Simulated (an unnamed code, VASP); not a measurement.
## Cross-check of WS2 between VASP and the unnamed code

One calculation is typed for both programs; each brings its own data sets. How far apart do they land? The cell is taken from a series of runs on this material, whose earlier steps may have relaxed, scaled, displaced or heated it; both programs get it as it stands.

Program: the unnamed code. Level of theory: plane waves, with VASP 6.6.1 beside it; LDA. Results are calculated unless marked as measured.

### 1. The starting structure

The cell holds 3 atoms: 1 W and 2 S. Its edges and angles: a = 3.125 Å, b = 3.125 Å, c = 30.263 Å, α = 90.0°, β = 90.0°, γ = 120.0°. Vacuum lies along c.

### 2. VASP: single point, LDA

A single point takes one fixed geometry, so differences don't come from the geometry; what else differs is listed under the comparison.

Lines of VASP's logs that name or quote its potential files are left out.

INCAR reads:

```
SYSTEM = WS2
PREC = Accurate
ENCUT = 520
EDIFF = 1E-06
NELM = 120
ISMEAR = 0
SIGMA = 0.08
LREAL = .FALSE.
ALGO = Normal
GGA = PW92
NBANDS = 15
LASPH = .TRUE.
LORBIT = 11
LWAVE = .FALSE.
LCHARG = .FALSE.
ISIF = 2
LDIPOL = .TRUE.
IDIPOL = 3
DIPOL = 0.5 0.5 0.312
LVHAR = .TRUE.
GGA_COMPAT = .FALSE.
EFERMI = MIDGAP
NELMDL = -8
```

POSCAR reads:

```
WS2
1.0
   -2.7065495600      1.5626271200      0.0000000000
    0.0000000000     -3.1252542400      0.0000000000
    0.0000000000      0.0000000000     30.2634131400
W S
1 2
Direct
    0.0000000000      0.0000000000      0.3124002101
    0.3333333333      0.6666666667      0.3639627194
    0.3333333333      0.6666666667      0.2608377008
```

KPOINTS reads:

```
Automatic mesh
0
Gamma
12 12 1
0 0 0
```

PAW data sets: W and S (LDA family, release 64).

Run with:

```sh
> mpirun -np 1 vasp_std
```

Numbers of over 12 decimals in the logs are rounded to 6 here.

The program printed:

```text
[banner, memory and clock lines left out]
running    1 mpi-ranks, on    1 nodes
 distrk:  each k-point on    1 cores,    1 groups
 distr:  one band on    1 cores,    1 groups

 POSCAR found type information on POSCAR W S
 POSCAR found :  2 types and       3 ions
|                                                                             |
|               ----> ADVICE to this user running VASP <----                  |
|                                                                             |
|     You enforced a specific xc type in the INCAR file but a different       |
|     [... a line on the potential file left out ...]
|     I HOPE YOU KNOW WHAT YOU ARE DOING!                                     |
|                                                                             |

 LDA part: xc-table for (Slater(with rela. corr.)+PW92), standard interpolation
 POSCAR, INCAR and KPOINTS ok, starting setup
 FFT: planning ... GRIDC
 FFT: planning ... GRID_SOFT
 FFT: planning ... GRID
 WAVECAR not read
 entering main loop
       N       E                     dE             d eps       ncg     rms          rms(c)
DAV:   1     0.138372015349E+03    0.13837E+03   -0.57200E+03   570   0.841E+02
DAV:   2    -0.915316335792E+01   -0.14753E+03   -0.13629E+03   966   0.163E+02
DAV:   3    -0.272325203102E+02   -0.18079E+02   -0.17933E+02   829   0.715E+01
DAV:   4    -0.275956856171E+02   -0.36317E+00   -0.36163E+00   732   0.129E+01
DAV:   5    -0.276052053806E+02   -0.95198E-02   -0.95166E-02   797   0.201E+00
DAV:   6    -0.276055634734E+02   -0.35809E-03   -0.35809E-03   799   0.387E-01
DAV:   7    -0.276055756308E+02   -0.12157E-04   -0.12157E-04   825   0.662E-02
DAV:   8    -0.276055762897E+02   -0.65888E-06   -0.65881E-06   726   0.146E-02    0.294E+01
DAV:   9    -0.264665988293E+02    0.11390E+01   -0.29151E+00   775   0.119E+01    0.127E+01
DAV:  10    -0.263108664788E+02    0.15573E+00   -0.10577E+00   738   0.792E+00    0.587E+00
DAV:  11    -0.262352077897E+02    0.75659E-01   -0.15821E-01   703   0.351E+00    0.900E-01
DAV:  12    -0.262344195228E+02    0.78827E-03   -0.28692E-02   794   0.117E+00    0.512E-01
DAV:  13    -0.262327756584E+02    0.16439E-02   -0.81407E-03   752   0.616E-01    0.168E-01
DAV:  14    -0.262328589990E+02   -0.83341E-04   -0.60450E-04   710   0.204E-01    0.406E-02
[...]
DAV:  19    -0.262336793835E+02   -0.10556E-03   -0.64093E-06   682   0.875E-03    0.187E-03
DAV:  20    -0.262336963114E+02   -0.16928E-04   -0.27342E-07   657   0.216E-03    0.157E-03
DAV:  21    -0.262337218071E+02   -0.25496E-04   -0.15517E-06   574   0.327E-03    0.683E-04
DAV:  22    -0.262337253516E+02   -0.35445E-05   -0.91871E-08   628   0.962E-04    0.443E-04
DAV:  23    -0.262337314908E+02   -0.61392E-05   -0.19671E-07   523   0.113E-03    0.235E-04
DAV:  24    -0.262337335923E+02   -0.21015E-05   -0.56530E-08   579   0.666E-04    0.134E-04
DAV:  25    -0.262337349887E+02   -0.13964E-05   -0.28530E-08   558   0.458E-04    0.155E-04
DAV:  26    -0.262337354195E+02   -0.43082E-06   -0.61305E-09   579   0.281E-04
   1 F= -.26233735E+02 E0= -.26233735E+02  d E =-.327182E-70
```

From OUTCAR (step 2):

```text
ion  position               nearest neighbor table
   1  0.000  0.000  0.312-   2 2.39   3 2.39   2 2.39   3 2.39   2 2.39   3 2.39
   2  0.333  0.667  0.364-   1 2.39   1 2.39   1 2.39
   3  0.333  0.667  0.261-   1 2.39   1 2.39   1 2.39

  LATTYP: Found a hexagonal cell.
 ALAT       =     3.1252542356
 C/A-ratio  =     9.6835043996

 Subroutine GETGRP returns: Found 12 space group operations
 (whereof  6 operations were pure point group operations)

The static configuration has the point symmetry C_3v.
 The point group associated with its full space group is D_3h.

 Found     19 irreducible k-points:

   k-points           NKPTS =     19   k-points in BZ     NKDIM =     19   number of bands    NBANDS=     15

   dimension x,y,z NGX =    24 NGY =   24 NGZ =  240
   dimension x,y,z NGXF=    48 NGYF=   48 NGZF=  480

   ENCUT  =  520.0 eV  38.22 Ry    6.18 a.u.   5.81  5.81 56.27*2*pi/ulx,y,z

   NELECT =      18.0000    total number of electrons

 k-points in reciprocal lattice and weights: Automatic mesh
   0.00000000  0.00000000  0.00000000       0.007
   0.08333333  0.00000000  0.00000000       0.042
   0.16666667  0.00000000  0.00000000       0.042
   0.25000000  0.00000000  0.00000000       0.042
   0.33333333  0.00000000  0.00000000       0.042
   0.41666667  0.00000000  0.00000000       0.042
   0.50000000  0.00000000  0.00000000       0.021
   0.08333333  0.08333333  0.00000000       0.042
   0.16666667  0.08333333  0.00000000       0.083
[...]
0.33333333  0.25000000  0.00000000       0.083
   0.33333333  0.33333333  0.00000000       0.014

 dipolmoment           0.000000      0.000000      0.000004 electrons x Angstroem

 average (electrostatic) potential at core
       1 -49.3859       2 -95.3493       3 -95.3494

 E-fermi :  -2.5379

 k-point     1 :       0.0000    0.0000    0.0000
  band No.  band energies     occupation
    ...
      5      -6.4071      2.00000
      6      -5.7312      2.00000
      7      -5.0919      2.00000
      8      -5.0919      2.00000
      9      -3.7047      2.00000
     10      -0.4713      0.00000
     11      -0.4713      0.00000
     12      -0.2826      0.00000
     13      -0.2826      0.00000
     14       1.7186      0.00000
    ...

 k-point     2 :       0.0833    0.0000    0.0000
  band No.  band energies     occupation
    ...
      5      -6.2826      2.00000
      6      -6.1330      2.00000
      7      -5.2851      2.00000
      8      -4.8959      2.00000
      9      -3.7467      2.00000
     10      -0.6188      0.00000
     11      -0.5906      0.00000
     12      -0.3981      0.00000
     13      -0.2449      0.00000
     14       2.0016      0.00000
    ...

 k-point     3 :       0.1667    0.0000    0.0000
  band No.  band energies     occupation
    ...
      5      -6.8062      2.00000
      6      -5.9384      2.00000
      7      -5.7331      2.00000
      8      -4.8870      2.00000
      9      -3.9778      2.00000
     10      -1.1188      0.00000
     11      -0.6479      0.00000
     12      -0.5988      0.00000
     13       0.2692      0.00000
     14       2.4774      0.00000
    ...

  Total       -0.1087331     -0.1087331     -0.0724078      0.0000000      0.0000000      0.0000000
  in kB       -0.6805394     -0.6805394     -0.4531860      0.0000000      0.0000000      0.0000000
  external PRESSURE =      -0.6047549 kB  Pullay stress =       0.0000000 kB

  energy-cutoff  :      520.00
  volume of cell :      255.99
      direct lattice vectors                 reciprocal lattice vectors
    -2.706549560  1.562627120  0.000000000    -0.369474114  0.000000000  0.000000000
     0.000000000 -3.125254240  0.000000000    -0.184737057 -0.319973968  0.000000000
     0.000000000  0.000000000 30.263413140     0.000000000  0.000000000  0.033043200

 POSITION                                       TOTAL-FORCE (eV/Angst)
 -----------------------------------------------------------------------------------
      0.00000      0.00000      9.45430         0.000000     -0.000000      0.000000
     -0.90218     -1.56263     11.01475        -0.000000     -0.000000     -0.015239
     -0.90218     -1.56263      7.89384        -0.000000      0.000000      0.015239
 -----------------------------------------------------------------------------------
    total drift:                               -0.000000      0.000000      0.000061

  FREE ENERGIE OF THE ION-ELECTRON SYSTEM (eV)
  ---------------------------------------------------
  free  energy   TOTEN  =       -26.2337354195 eV

  energy  without entropy=      -26.2337354195  energy(sigma->0) =      -26.23373542

 vacuum level on the upper side and lower side of the slab         2.399         2.399

 total charge
# of ion       s       p       d       tot
------------------------------------------
    1        0.579   0.744   4.354   5.677
    2        1.358   2.367   0.000   3.725
    3        1.358   2.367   0.000   3.725
--------------------------------------------------
tot          3.294   5.479   4.354  13.127

[... 3 further parts left out ...]
```

This run has no spin polarisation, so a moment on W, if there is one, isn't seen. The data set W keeps the semicore shell frozen, which is cheaper and a little less accurate.

### 3. The unnamed code: single point, LDA

The unnamed code runs on its default PAW (the set named soft_2) files.

The same cell, functional (in two slightly different forms), mesh and smearing now go to the unnamed code, which takes its cutoff from its data sets.

input.yaml reads:

```yaml
crystal:
  lattice:
    - [-2.70654956, 1.56262712, 0.0]
    - [0.0, -3.12525424, 0.0]
    - [0.0, 0.0, 30.26341314]
  atoms:
    - { symbol: W, position: [0.0, 0.0, 0.3124002101] }
    - { symbol: S, position: [0.3333333333, 0.6666666667, 0.3639627194] }
    - { symbol: S, position: [0.3333333333, 0.6666666667, 0.2608377008] }
  periodic: [true, true, false]
kpoints:
  mp_grid: { grid: [12, 12, 1] }
  band_path:
    path:
      - [0.0, 0.0, 0.0]
      - [0.5, 0.0, 0.0]
      - [0.33333333, 0.33333333, 0.0]
      - [0.0, 0.0, 0.0]
    npoints: 10
hamiltonian:
  xc: lda
scf:
  occupations: { method: gaussian, width: 0.08 }
  n_extra_bands: 19
  max_iter: 150
  lower_state_search: "off"
output:
  eigenvalues: true
  forces: true
  stress: true
  fatbands: true
  write_density: true
  write_potential: true
  elf: true
  volumetric_format: npy
```

Run with:

```sh
> dft run input.yaml --threads 8 --pin off --max-ram 14745MiB --backend cpu --events-out ev --progress --plain --runs-dir out
```

The program printed:

```text
scf.n_extra_bands = 19 over 13 filled bands (N_el = 26.0): the run solves 32 bands
Engine: dft, aarch64-unknown-linux-gnu
Pseudopotentials: kind: paw
Pseudopotential: W, paw, valence charge 14, recommended cutoff 420 eV (normal), W.paw
Pseudopotential: S, paw, valence charge 6, recommended cutoff 420 eV (normal), S.paw
Functional definition: SPW92
  exchange = slater_x
  correlation = pw_c
Crystal: 3 atoms, lattice volume = 255.988 Å³
Basis set: ecut = 420 eV, 4973 PW (Γ)
Bands: 32, of which v1, the nominal top of the filled ones, is band 13 counted from 1 (12 counted from 0)
Symmetry: 12 space group operations
Space group: P-6m2 (ITA 187), of the structure as read, at distance tolerance 6.3e-5 Å
k-points: 19 of 144 (time reversal used)
Non-local potential: W, projectors of the file, l = 0: 3, l = 1: 2, l = 2: 2, l = 3: 1
Non-local potential: S, projectors of the file, l = 0: 2, l = 1: 2, l = 2: 2
PAW form: soft (Blöchl's): semilocal exchange-correlation on the pseudo side does not see the compensation charge
PAW frozen core: W, regenerated for the run's functional, and the local potential with it (the file was generated under x = pbe(κ = 0.804, μ = 0.219515), c = pbe(β = 0.066725))
PAW frozen core: S, regenerated for the run's functional, and the local potential with it (the file was generated under x = pbe(κ = 0.804, μ = 0.219515), c = pbe(β = 0.066725))
PAW one-centre angular grid: W, 590 points (default); XC on 64 Gauss nodes
PAW one-centre angular grid: S, 110 points (default); XC on 64 Gauss nodes
Initial density: superposition of atomic densities (neutral atoms: chi_scale 0, normalization atom), corrected by the library's trained network
Initial wavefunctions: pseudopotential atomic-orbital guess
Functional: x = slater, c = lda
SCF iter   1: F=—  HF=-11871.604235 eV  |F-HF|=—  |Δ(HF+E_count)|=         —  Δρ=5.29e-3  dr2=1.67e-1  ethr=1.77e-3  ⟨swp⟩=13.0  Hψ=5585  notcnv=0  defer=130
preconditioner: auto → none  [insulator: Δε(μ)=1.958 eV  Ē_g=14.196 eV  σ=0.080 eV  W_gap=1.00  n_scr=16 (ndim 8)  ℏωp=9.8 eV  f_vac=0.766  D(μ)=0.00/eV (n_scr^D=0)  ε∞_Penn≈1.5]
SCF iter   2: F=—  HF=-11871.675922 eV  |F-HF|=—  |Δ(HF+E_count)|=   7.17e-2  Δρ=7.73e-3  dr2=5.83e-1  ethr=6.41e-4  ⟨swp⟩=5.0  Hψ=1275  notcnv=0  defer=269  recentre
SCF iter   3: F=—  HF=-11871.581366 eV  |F-HF|=—  |Δ(HF+E_count)|=   9.46e-2  Δρ=1.89e-3  dr2=4.89e-3  ethr=6.41e-4  ⟨swp⟩=3.7  Hψ=736  notcnv=0  defer=269
SCF iter   4: F=—  HF=-11871.583557 eV  |F-HF|=—  |Δ(HF+E_count)|=   2.19e-3  Δρ=6.07e-4  dr2=1.02e-3  ethr=1.88e-5  ⟨swp⟩=3.5  Hψ=1167  notcnv=0  defer=265
SCF iter   5: F=—  HF=-11871.583458 eV  |F-HF|=—  |Δ(HF+E_count)|=   9.94e-5  Δρ=2.33e-4  dr2=1.29e-4  ethr=3.91e-6  ⟨swp⟩=3.3  Hψ=662  notcnv=0  defer=265
SCF iter   6: F=—  HF=-11871.583434 eV  |F-HF|=—  |Δ(HF+E_count)|=   2.35e-5  Δρ=3.42e-5  dr2=5.32e-6  ethr=4.95e-7  ⟨swp⟩=2.9  Hψ=659  notcnv=0  defer=265
SCF iter   7: F=—  HF=-11871.583424 eV  |F-HF|=—  |Δ(HF+E_count)|=   1.01e-5  Δρ=1.68e-5  dr2=9.11e-7  ethr=2.04e-8  ⟨swp⟩=3.9  Hψ=732  notcnv=0  defer=265
SCF iter   8: F=—  HF=-11871.583424 eV  |F-HF|=—  |Δ(HF+E_count)|=   1.65e-7  Δρ=7.24e-6  dr2=1.39e-7  ethr=3.50e-9  ⟨swp⟩=2.8  Hψ=594  notcnv=0  defer=265
SCF iter   9: F=-11871.583424 eV  HF=-11871.583424 eV  |F-HF|=1.89e-9  |Δ(HF+E_count)|=   4.80e-8  Δρ=7.97e-7  dr2=2.09e-9  ethr=3.85e-10  ⟨swp⟩=34.4  Hψ=8885  notcnv=0
SCF 1 converged in 9 iterations: F = -11871.583424 eV  dr2 = 2.09e-9
  greatest PAW one-centre occupation: 1.000 electrons in one spin orbital (limit 2), on the W atom at site 0 (counted from 0), in its partial waves of l = 0
NSCF: frozen V_eff on 31 k-points
WARN: The output density's exchange-correlation potential varies sharply where the density is thin. Do not read a vacuum level from v_tot or v_xc, or from such a field of the output density. On a cell that repeats whose density bears no net charge and no dipole along the vacuum's axis use v_es (v_loc + v_h of the components); under efield.dipole_correction with no amplitude use v_es + v_field, which holds any externa [...]
SCF converged after 9 iterations
Free energy (F): -11871.583424 eV
Harris-Foulkes:  -11871.583424 eV  (|F-HF|=1.89e-9)
Internal energy: -11871.583424 eV  (E = F + TS)
E sigma→0 (E₀):  -11871.583424 eV
Fermi energy:    -4.951919 eV
--- Per-component energies (eV) ---
  E_band       = -628.353002
  E_kinetic    = 669.995332
  E_local      = -45972.962039  (includes V_loc(G=0)·N_el)
  E_nonlocal   = 65.257485
  E_hartree    = 22583.898719
  E_xc         = -459.457259
  E_vxc        = -416.841280  (∫ρ·V_xc dr)
  E_paw        = -9447.480299  (= ΣΔE_a)
  E_vpaw       = -141.600821  (= ΣTr[D̂ρ^β])
  E_aug_tail   = -0.000067  (compensation charges beyond the density's cutoff)
  E_ewald      = 20688.575155
  E_core_change = 0.589548  (= ΣΔE_core)
  E_smearing   = -0.000000  (= −TS)
  E_closure    = 0.000000  (closes the sum)
  Σ components = -11871.583424   (vs F -11871.583424, Δ=0.00e0)
--- Forces (eV/Å), atoms counted from 1 ---
  atom   1  W      0.00000000     0.00000000     0.00000000
  atom   2  S     -0.00000000    -0.00000000     0.00140532
  atom   3  S     -0.00000000    -0.00000000    -0.00140532
  max |Σ_I F_I| component: 3.24e-17 eV/Å
--- 2D stress c σ (N/m, compression-positive) ---
        0.011398       0.000000       0.000000
        0.000000       0.011398       0.000000
        0.000000       0.000000       0.000000
  P = ½ c Tr σ = 0.0114 N/m
--- Band table (eV; the first three rows and the last of 19) ---
  k-point 0: bands = [... 9 lower, -8.1466, -7.5030, -7.5030, -6.1015, -2.8915, -2.8915, -2.6972, -2.6972, ... 15 higher]
  k-point 1: bands = [... 9 lower, -8.5480, -7.6963, -7.3078, -6.1436, -3.0344, -3.0095, -2.8125, -2.6628, ... 15 higher]
  k-point 2: bands = [... 9 lower, -8.3495, -8.1443, -7.2978, -6.3760, -3.5339, -3.0606, -3.0159, -2.1428, ... 15 higher]
  k-point 18: bands = [... 9 lower, -9.8080, -9.2484, -8.3239, -5.9454, -3.9584, -2.6493, -1.7053, -0.0563, ... 15 higher]
  ° read free of the cell's end (the report's vacuum.weakly_bound_levels)
  °? not known for the slab's own: over its row's bound_up_to_ev there, or no deeper under its free states than its continued_xc_part_ev in size
```

Run time: 6 s. Hardware: 8 threads of Arm Neoverse V2, shared host; peak memory 0.71 GiB.

### 4. Comparison

Known differences besides the potentials themselves: the unnamed code cuts the interaction across the vacuum, VASP repeats the sheet with a dipole correction (LDIPOL); the data sets hold 26 valence electrons in the unnamed code (on its default PAW (the set named soft_2) files) and 18 in VASP; the cutoff is 420 eV in the unnamed code and 520 eV in VASP; VASP's log shows a relativistic correction to its local exchange, the unnamed code's none. Total energies have different zeros and are not compared.

Compared:

| quantity | unnamed code | VASP | difference |
| --- | --- | --- | --- |
| gap on the k mesh (eV) | 1.987 | 1.996 | -0.009 |

The largest component of a force difference here is 17 meV/Å. A gap on the mesh is an upper bound, since the band edges may lie between its points; neither run holds spin-orbit coupling, which can move the band edges of a compound of W. Where the cell holds vacuum, a pressure given here is an average over it and none of the material.

### 5. Results

| Property | Result |
| --- | --- |
| difference in gap on the k mesh (single point, LDA) | -0.0089 eV |
| r.m.s. force difference (single point, LDA) | 7.8 meV/Å |

**Reading.** The r.m.s. force difference is 7.8 meV/Å (single point, LDA), within the 12 meV/Å picked in this series as the mark of a large difference. The data sets hold unlike numbers of valence electrons (26 in the unnamed code and 18 in VASP), so part of the differences may come from the potentials. How closely two codes agree says nothing of how well the functional describes the real material.

[Lines on the potential files, build, host, timing and source positions are cut from VASP's logs without a mark.]

[Logs are printed without paths, hosts, clocks, repeated set-up lines and the standing remarks that a program may print on its own settings, such as how far it seeks lower states.]

[Hosts, paths, dates, database ids (printed as entryN), source tags and the programs' standing remarks are cut or masked in the printed files.]

[VASP runs that did not converge can be left out without a line of their own.]
